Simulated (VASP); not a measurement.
Si (relaxed from the black-P structure, space group Cmce): computed properties

The numbers are results of r2SCAN meta-GGA, VASP's PBE PAW potentials (set 64) (plane waves; VASP 6.6.1), not measurements.

| Quantity | Value |
|---|---|
| space group | Cmce (64) |
| cell | a = 4.720 Å, b = 7.645 Å, c = 3.728 Å, α = β = γ = 90.00° |
| volume per atom | 16.82 Å³/atom |
| band gap (over mesh and band path) | none (metal, semimetal or under 0.01 eV) |
| density | 2.77 g/cm³ |
| optical Γ-point spectrum | 163, 195, 246, 301, 325, 338, 354, 377, 378 cm⁻¹ |

```xyz
4
Lattice="2.3602 -3.8225 0.0000 2.3602 3.8225 0.0000 0.0000 0.0000 3.7283" Properties=species:S:1:pos:R:3 pbc="T T T"
Si     2.3602     1.1366     2.4071
Si     2.3602    -1.1366     1.3212
Si     2.3602    -2.6860     3.1854
Si     2.3602     2.6860     0.5429
```

The structure was generated: Si was put into the black-P type (Cmce), which need not be its known phase. It was relaxed first, which changed the volume by -11 %. Symmetry was kept in the relaxation. The result fails the test for elastic stability: its shear constant C44 comes out slightly negative (-1.5 GPa), so a shear that lowers the symmetry may lower the energy.
